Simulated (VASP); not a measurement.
VASP runs on TiC (rock salt) share one base input (PBE GGA, plane waves, VASP's PBE PAW potentials (set 64)) and change the settings named in each case.

KPOINTS:
```
Automatic mesh
0
Gamma
13 13 13
0 0 0
```

POSCAR:
```
TiC
1
    0.0000000000     2.1992450000     2.1808930000
    2.2162630000     0.0000000000     2.1808930000
    2.2162630000     2.1992450000     0.0000000000
Ti C
1 1
Direct
  0.0000000000   0.0000000000   0.0000000000
  0.4780250000   0.5219750000   0.5219750000
```

INCAR:
```
ALGO = Normal
EDIFF = 1E-6
ENCUT = 520
GGA = PE
ISIF = 2
ISMEAR = 1
LASPH = .TRUE.
LCHARG = .FALSE.
LMAXMIX = 4
LREAL = .FALSE.
LWAVE = .FALSE.
NELM = 100
PREC = Accurate
SIGMA = 0.1
SYSTEM = TiC
```

POTCAR, in this order: Ti_sv C (PBE.64 set). Program: vasp_std.

| change | pressure (GPa) | electronic steps |
|---|---|---|
| base run | -8.96 | 15 |
| EDIFF = 1E-2 | -2.15 | 10 |
| EDIFF = 1E-3 | -9.55 | 12 |
| EDIFF = 1E-4 | -9.40 | 12 |
| EDIFF = 1E-5 | -8.98 | 14 |
| EDIFF = 1E-8 | -8.94 | 18 |

At EDIFF = 1E-2 the electronic loop stops before the density has settled, so the pressure of -2.15 GPa is an artefact of the loose threshold and not a property of TiC. From 1E-5 on, the pressure hardly changes.

Left out are runs that ran out of time, are held back, or changed the cell or the kind of run, fixed moments of cells without a moment, rows past the twelfth, gaps on odd meshes, pressures of charged cells and columns that move by less than the noise.

The compound is TiC in the rock salt structure. The cell was not relaxed at this level, it is distorted from the ideal structure.
